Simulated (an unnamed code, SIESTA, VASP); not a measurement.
# Ba₃ZnN₂O (P4/mmm, 7 atoms in the cell) computed with different codes at matched settings

Self-consistent single point.

```yaml
crystal:
  lattice:
    - [4.09084, 0.00000, 0.00000]
    - [0.00000, 4.09084, 0.00000]
    - [0.00000, 0.00000, 9.16087]
  atoms:
    - { symbol: Ba, position: [0.00000, 0.00000, 0.21788] }
    - { symbol: Ba, position: [0.00000, 0.00000, 0.78212] }
    - { symbol: Ba, position: [0.50000, 0.50000, 0.50000] }
    - { symbol: Zn, position: [0.50000, 0.50000, 0.00000] }
    - { symbol: N, position: [0.50000, 0.50000, 0.80054] }
    - { symbol: N, position: [0.50000, 0.50000, 0.19946] }
    - { symbol: O, position: [0.00000, 0.00000, 0.50000] }
```

Shared settings, as the unnamed code writes them: kpoints.mp_grid.grid = 6 6 3; magnetization.spin_orbit = true; scf.occupations.method = fermi_dirac; scf.occupations.width = 0.0015 Ry. Potentials and cutoffs stand in the table.

```
code                                                                                                                                                               model  pressure (GPa)  largest force (eV/Å)  gap on the mesh (eV)       cutoff
------  ----------------------------------------------------------------------------------------------------------------------------------------------------------------  --------------  --------------------  --------------------  -----------
unnamed                                                                                                         PBEsol with spin-orbit coupling, PAW files made with PBE           -1.75                 0.089                     –      default
SIESTA  GGA PBEsol with spin-orbit coupling, numerical atomic orbitals TZP, PseudoDojo PBEsol fully relativistic norm-conserving potentials (rewritten from UPF to PSML)               –                 0.714                 0.514  grid 350 Ry
VASP                                                                                                     PBEsol, spin-orbit coupling, VASP's PBE PAW potentials (set 64)           -1.91                 0.043                 0.441       400 eV
```

A dash marks a value that a program does not give, or that is left out as unsure.

No gap is tabulated for the unnamed code: it is not read from that output, or partly filled or unconverged empty levels leave it unsure.

Gaps are read on the mesh.

The spread over the programs that give each value: pressure within 0.16 GPa; largest force within 0.671 eV/Å; gap on the mesh within 0.073 eV.

SIESTA uses small atom-centred bases, whose incompleteness enters pressures, forces and empty levels differently from a plane-wave cutoff. The unnamed code's pressure is given at a fixed set of plane waves, as the other plane-wave codes print theirs; with its correction for the finite basis it is -1.59 GPa. In the force vectors, SIESTA (by 0.737) lies more than 0.08 eV/Å from the median of the plane-wave programs.

VASP's run is marked for a possible Pulay error in its stress at this cutoff; no cutoff test was made.

The starting cell comes from a database of computed structures (which also holds hypothetical and non-ambient phases and stackings), without a prior relaxation at this level. Its lattice was rescaled by a random factor within 2.5 % of one.

Keys are those of the unnamed code.
